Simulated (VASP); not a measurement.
# BeSnP2 (R3m) in VASP: further runs

Runs on BeSnP2. Level: r2SCAN. Tasks: single point.

Everything below comes from runs of VASP 6.6.1. Logs are shortened: lines on timing, memory, paths and dates and some standing lists are left out, and cuts for length are marked.

## 1. The cell of the first run

The structure is trigonal, space group R3m (No. 160). The conventional cell has a = 3.838 Å, b = 3.838 Å, c = 18.903 Å, α = 90.00°, β = 90.00°, γ = 120.00°. Within 3.0 Å of Be (site symmetry 3m) lie 4 P at 2.24 to 2.25 Å. Within 3.2 Å of Sn (site symmetry 3m) lie 4 P at 2.46 to 2.51 Å. Within 3.0 Å of P (site symmetry 3m) lie 3 Be at 2.25 Å and 1 Sn at 2.46 Å. P (site symmetry 3m) has 1 Be at 2.24 Å and 3 Sn at 2.51 Å within 3.0 Å.

## 2. Single point, r2SCAN

POSCAR

```
BeSnP2
1.0
    1.9188530368      1.1078503173      6.3008352941
   -1.9188530368      1.1078503173      6.3008352941
    0.0000000000     -2.2157006346      6.3008352941
Be Sn P
1 1 2
Direct
    1.0068951668      0.0068951668      0.0068951668
    0.4923811480      0.4923811480      0.4923811480
    0.3622689222      0.3622689222      0.3622689222
    0.8884547630      0.8884547630      0.8884547630
```

INCAR.step1

```
SYSTEM = BeSnP2
PREC     = Accurate       ! precision mode
ENCUT    = 660            ! plane-wave cutoff, eV
ISMEAR   = -1             ! smearing method
SIGMA    = 0.05           ! smearing width, eV
LREAL    = .FALSE.        ! projectors in reciprocal space
LASPH    = .TRUE.         ! aspherical terms in the spheres
NELM     = 120            ! most SCF steps
NBANDS   = 21             ! bands
GGA      = PE             ! functional
ALGO     = Normal         ! electronic algorithm
EDIFF    = 1E-5           ! SCF threshold, eV
LWAVE    = .TRUE.         ! write WAVECAR
LCHARG   = .FALSE.        ! write CHGCAR
GGA_COMPAT= .FALSE.
```

INCAR.step2

```
SYSTEM = BeSnP2
PREC     = Accurate       ! precision mode
ENCUT    = 660            ! plane-wave cutoff, eV
EDIFF    = 1E-6           ! SCF threshold, eV
ISMEAR   = -1             ! smearing method
SIGMA    = 0.05           ! smearing width, eV
LREAL    = .FALSE.        ! projectors in reciprocal space
LASPH    = .TRUE.         ! aspherical terms in the spheres
NELM     = 120            ! most SCF steps
ALGO     = Normal         ! electronic algorithm
ISIF     = 2              ! what is computed and relaxed
LWAVE    = .FALSE.        ! write WAVECAR
LCHARG   = .FALSE.        ! write CHGCAR
METAGGA  = R2SCAN         ! meta-GGA
LMIXTAU  = .TRUE.       
NBANDS   = 21             ! bands
ISTART   = 1            
GGA_COMPAT= .FALSE.
```

KPOINTS

```
Automatic mesh
0
G
  6 6 6
  0 0 0
```

Potentials or basis: VASP PAW PBE potentials, release 64 (Be, Sn_d, P).

On the command line:

```bash
$ cat potpaw_PBE.64/Be/POTCAR potpaw_PBE.64/Sn_d/POTCAR potpaw_PBE.64/P/POTCAR > POTCAR
$ cp INCAR.step1 INCAR
$ mpirun -np 1 vasp_std > vasp.out
$ cp INCAR.step2 INCAR
$ mpirun -np 1 vasp_std > vasp.out
```

OUTCAR:

```text
SYSTEM = BeSnP2
   PREC = Accurate
   ENCUT = 660
   EDIFF = 1E-6
   ISMEAR = -1
   LREAL = .FALSE.
   LASPH = .TRUE.
   NELM = 120
   ISIF = 2
   METAGGA = R2SCAN
   ISTART = 1

 ion  position               nearest neighbor table
   1  0.007  0.007  0.007-   4 2.24   3 2.25   3 2.25   3 2.25
   2  0.492  0.492  0.492-   3 2.46   4 2.51   4 2.51   4 2.51
   3  0.362  0.362  0.362-   1 2.25   1 2.25   1 2.25   2 2.46
   4  0.888  0.888  0.888-   1 2.24   2 2.51   2 2.51   2 2.51

  LATTYP: Found a trigonal (rhomboedric) cell.
 ALAT       =     6.6790609150
 COS(alpha) =     0.8349245026

  Lattice vectors:

 A1 = (   1.9188530368,   1.1078503173,   6.3008352941)
 A2 = (  -1.9188530368,   1.1078503173,   6.3008352941)
 A3 = (   0.0000000000,  -2.2157006346,   6.3008352941)

Analysis of symmetry for initial positions (statically):
=====================================================================
 Subroutine PRICEL returns:
 Original cell was already a primitive cell.

 Routine SETGRP: Setting up the symmetry group for a
 trigonal (rhombohedral) supercell.

 Subroutine GETGRP returns: Found  6 space group operations
 (whereof  6 operations were pure point group operations)
 out of a pool of 12 trial point group operations.

The static configuration has the point symmetry C_3v.

Analysis of symmetry for dynamics (positions and initial velocities):
=====================================================================
 Subroutine PRICEL returns:
 Original cell was already a primitive cell.

 Routine SETGRP: Setting up the symmetry group for a
 trigonal (rhombohedral) supercell.

 Subroutine GETGRP returns: Found  6 space group operations
 (whereof  6 operations were pure point group operations)
 out of a pool of 12 trial point group operations.

The dynamic configuration has the point symmetry C_3v.

 Subroutine INISYM returns: Found  6 space group operations
 (whereof  6 operations are pure point group operations),
 and found     1 'primitive' translations

----------------------------------------------------------------------------------------

                                     Primitive cell

  volume of cell :      80.3660

  direct lattice vectors                    reciprocal lattice vectors
     1.918853037  1.107850317  6.300835294     0.260572326  0.150441503  0.052903039
    -1.918853037  1.107850317  6.300835294    -0.260572326  0.150441503  0.052903039
     0.000000000 -2.215700635  6.300835294     0.000000000 -0.300883006  0.052903039

  length of vectors
     6.679060915  6.679060915  6.679060915     0.305498469  0.305498469  0.305498469

  position of ions in fractional coordinates (direct lattice)
     0.006895167  0.006895167  0.006895167
     0.492381148  0.492381148  0.492381148
     0.362268922  0.362268922  0.362268922
     0.888454763  0.888454763  0.888454763

  ion indices of the primitive-cell ions
   primitive index   ion index
                 1           1
                 2           2
                 3           3
                 4           4

----------------------------------------------------------------------------------------

 KPOINTS: Automatic mesh

Automatic generation of k-mesh.
 Grid dimensions read from file:
 generate k-points for:    6    6    6

 Generating k-lattice:

  Cartesian coordinates                     Fractional coordinates (reciprocal lattice)
     0.043428721  0.025073584  0.008817173     0.166666667  0.000000000  0.000000000
    -0.043428721  0.025073584  0.008817173     0.000000000  0.166666667  0.000000000
     0.000000000 -0.050147168  0.008817173     0.000000000  0.000000000  0.166666667

  Length of vectors
     0.050916412  0.050916412  0.050916412

  Shift w.r.t. Gamma in fractional coordinates (k-lattice)
     0.000000000  0.000000000  0.000000000

 Subroutine IBZKPT returns following result:
 ===========================================

 Found     32 irreducible k-points:

 Following reciprocal coordinates:
            Coordinates               Weight
  0.000000  0.000000  0.000000      1.000000
  0.166667  0.000000  0.000000      6.000000
  0.333333 -0.000000  0.000000      6.000000
  0.500000  0.000000 -0.000000      3.000000
  0.166667  0.166667  0.000000      6.000000
  0.333333  0.166667 -0.000000     12.000000
[... 16 lines left out ...]
  0.500000  0.500000  0.166667      6.000000
 -0.333333  0.500000  0.166667     12.000000
 [... further k-points ...]
   k-points           NKPTS =     32   k-points in BZ     NKDIM =     32   number of bands    NBANDS=     21
   number of dos      NEDOS =    301   number of ions     NIONS =      4
   total plane-waves  NPLWV = 175616
   dimension x,y,z NGX =    56 NGY =   56 NGZ =   56
   dimension x,y,z NGXF=   112 NGYF=  112 NGZF=  112
   ions per type =               1   1   2
   NGX,Y,Z   is equivalent  to a cutoff of  13.94, 13.94, 13.94 a.u.
   NGXF,Y,Z  is equivalent  to a cutoff of  27.88, 27.88, 27.88 a.u.
 SYSTEM =  BeSnP2
   PREC   = accura    normal or accurate (medium, high low for compatibility)
   ISTART =      1    job   : 0-new  1-cont  2-samecut
   ICHARG =      0    charge: 1-file 2-atom 10-const
   ISPIN  =      1    spin polarized calculation?
   LNONCOLLINEAR =      F non collinear calculations
   LSORBIT =      F    spin-orbit coupling
   LASPH  =      T    aspherical Exc in radial PAW
   ENCUT  =  660.0 eV  48.51 Ry    6.96 a.u.  13.99 13.99 13.99*2*pi/ulx,y,z
   NELM   =    120;   NELMIN=  2; NELMDL=  0     # of ELM steps
   EDIFF  = 0.1E-05   stopping-criterion for ELM
   LREAL  =      F    real-space projection
   EDIFFG = 0.1E-04   stopping-criterion for IOM
   NSW    =      0    number of steps for IOM
   IBRION =     -1    ionic relax: 0-MD 1-quasi-New 2-CG
   NFREE  =      0    steps in history (QN), initial steepest desc. (CG)
   ISIF   =      2    stress and relaxation
   ISYM   =      2    0-nonsym 1-usesym 2-fastsym
   POTIM  = 0.5000    time-step for ionic-motion
   TEBEG  =    0.0;   TEEND  =   0.0 temperature during run
   PSTRESS=    0.0 pullay stress
   NELECT =      26.0000    total number of electrons
   NUPDOWN=      -1.0000    fix difference up-down
   EMIN   =  10.00;   EMAX   =-10.00  energy-range for DOS
   EFERMI =   0.00;   METHOD = LEGACY
   ISMEAR =    -1;   SIGMA  =   0.05  broadening in eV -4-tet -1-fermi 0-gaus
   EFERMI_NEDOS =   21; number of points for ismear=-14 and -15
   IALGO  =     38    algorithm
   IMIX   =      4    mixing-type and parameters
     AMIX     =   0.40;   BMIX     =  1.00
     AMIX_MAG =   1.60;   BMIX_MAG =  1.00
  volume/ion in A,a.u.               =      20.09       135.58
  Fermi-wavevector in a.u.,A,eV,Ry     =   1.123851  2.123770 17.184703  1.263040
  Thomas-Fermi vector in A             =   2.260519
   LORBIT       =      0    0 simple, 1 ext, 2 COOP (PROOUT), +10 PAW based schemes
   METAGGA = R2SCAN    functional components
   LHFCALC =     F    Hartree Fock is set to
   AEXX    =    0.0000 exact exchange contribution
   IVDW    =     0    specifies the selected vdW correction
   LEPSILON=     F    determine dielectric tensor
   LRPA    =     F    only Hartree local field effects (RPA)
 non-spin polarized calculation
  energy-cutoff  :      660.00
  volume of cell :       80.37
 maximum number of plane-waves:      3114
   NGX = 27   NGY = 27   NGZ = 27

 number of electron      25.9999999 magnetization

 Free energy of the ion-electron system (eV)
  ---------------------------------------------------
  ext. energy  EPLUGINS =         0.00000000
  ---------------------------------------------------
  free energy    TOTEN  =       -47.81865388 eV

  energy without entropy =      -47.81864449  energy(sigma->0) =      -47.81864919

 E-fermi :   6.0115     XC(G=0): -10.1129

 val. band max:        5.6295938463   @ k =   0.0000   0.0000   0.0000
 cond. band min:       6.4060090681   @ k =   0.5000   0.5000  -0.0000
 fundamental gap:      0.7764152218
 Fermi energy:         6.0115140471

 k-point     1 :       0.0000    0.0000    0.0000
  band No.  band energies     occupation
      1     -16.8726      2.00000
      2     -16.8726      2.00000
      3     -16.8281      2.00000
      4     -16.7573      2.00000
      5     -16.7573      2.00000
      6      -7.9106      2.00000
[... 13 lines left out ...]
     20      10.7102      0.00000
     21      13.6651      0.00000

 k-point     2 :       0.1667    0.0000    0.0000
  band No.  band energies     occupation
      1     -16.8806      2.00000
      2     -16.8604      2.00000
      3     -16.8183      2.00000
      4     -16.7636      2.00000
      5     -16.7574      2.00000
      6      -7.5724      2.00000
[... 13 lines left out ...]
     20      11.7056      0.00000
     21      13.6761      0.00000

 k-point     3 :       0.3333   -0.0000    0.0000
  band No.  band energies     occupation
      1     -16.8969      2.00000
      2     -16.8376      2.00000
      3     -16.8009      2.00000
      4     -16.7739      2.00000
      5     -16.7558      2.00000
      6      -6.6274      2.00000
[... 13 lines left out ...]
     20      13.5740      0.00000
     21      13.6508      0.00000
[... 457 lines left out ...]
 k-point    23 :       0.5000    0.5000    0.1667
  band No.  band energies     occupation
      1     -16.8969      2.00000
      2     -16.8376      2.00000
      3     -16.8009      2.00000
      4     -16.7739      2.00000
      5     -16.7557      2.00000
      6      -6.4742      2.00000
[... 13 lines left out ...]
     20      14.1535      0.00000
     21      14.6857      0.00000

 k-point    24 :      -0.3333    0.5000    0.1667
  band No.  band energies     occupation
      1     -16.8948      2.00000
      2     -16.8359      2.00000
      3     -16.7938      2.00000
      4     -16.7751      2.00000
      5     -16.7579      2.00000
      6      -5.7505      2.00000
[... 13 lines left out ...]
     20      14.0850      0.00000
     21      14.4270      0.00000

 [... further k-points ...]

------------------------ aborting loop because EDIFF is reached ----------------------------------------

  FORCE on cell =-STRESS in cart. coord.  units (eV):
  Direction    XX          YY          ZZ          XY          YZ          ZX
  --------------------------------------------------------------------------------------
  -------------------------------------------------------------------------------------
  Total        0.0081285      0.0081285     -0.0687538      0.0000000     -0.0000000      0.0000000
  in kB        0.1620507      0.1620507     -1.3706766      0.0000000     -0.0000000      0.0000000
  external PRESSURE =      -0.3488584 kB  Pullay stress =       0.0000000 kB

 VOLUME and BASIS-vectors are now :
 -----------------------------------------------------------------------------
  energy-cutoff  :      660.00
  volume of cell :       80.37
      direct lattice vectors                 reciprocal lattice vectors
     1.918853037  1.107850317  6.300835294     0.260572326  0.150441503  0.052903039
    -1.918853037  1.107850317  6.300835294    -0.260572326  0.150441503  0.052903039
     0.000000000 -2.215700635  6.300835294     0.000000000 -0.300883006  0.052903039

 POSITION                                       TOTAL-FORCE (eV/Angst)
 -----------------------------------------------------------------------------------
      0.00000      0.00000      0.13034         0.000000      0.000000      0.011144
      0.00000      0.00000      9.30724         0.000000      0.000000      0.006944
      0.00000      0.00000      6.84779         0.000000      0.000000      0.020833
      0.00000      0.00000     16.79402         0.000000      0.000000     -0.038922
 -----------------------------------------------------------------------------------
    total drift:                                0.000000     -0.000000     -0.000086

  FREE ENERGIE OF THE ION-ELECTRON SYSTEM (eV)
  ---------------------------------------------------
  free  energy   TOTEN  =       -47.8186538824 eV

  energy  without entropy=      -47.8186444949  energy(sigma->0) =      -47.81864919
```

It took 5.9 min on 1 thread of Intel Xeon 6975P-C (Granite Rapids), shared host; peak memory 0.51 GiB.

What came out:

* Free energy: -47.8187 eV
* Pressure: 0.0 GPa
* Largest force: 0.039 eV/Å
* Band gap on the k mesh: 0.78 eV (least direct gap 1.21 eV)

Forces in eV/Å, atoms in the order of the input:
```
Be   0.000  0.000  0.011
Sn   0.000  0.000  0.007
P    0.000  0.000  0.021
P    0.000  0.000 -0.039
```

Caveat: the PAW data sets were made with another functional, which shifts forces and pressure a little; spin-orbit coupling is left out, which moves the levels of the heavy elements.

(Continued in part 2 of 2.)
